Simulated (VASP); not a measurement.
Computed with SCAN meta-GGA, VASP's PBE PAW potentials (set 64) (plane waves; VASP). For the first row: Numerical set-up: 520 eV cut-off, 6×6×3 Γ-centred mesh, Gaussian smearing of 0.050 eV, potentials Mg Sb.

```json
[
 {"system": "Mg₃Sb₂ (a-la2o3)", "energy (eV/atom)": "-18.2903"},
 {"system": "Mg atom", "energy (eV/atom)": "-3.2512"},
 {"system": "Sb atom", "energy (eV/atom)": "-34.4407"}
]
```

Atoms are spin-polarised in a large box without symmetry, with the spin fixed by Hund's rule, and may not be in the lowest state of each functional; no zero-point energy is added.  Spin-orbit coupling is left out, which shifts such energies by up to tenths of an eV for the heavy elements here.

**Question.** What is the cohesive energy per atom of Mg3Sb2?

**Answer.** The references average (3×(-3.2512) + 2×(-34.4407))/5 = -15.7270 eV, so the cohesive energy is -15.7270 − (-18.2903) = 2.563 eV/atom.
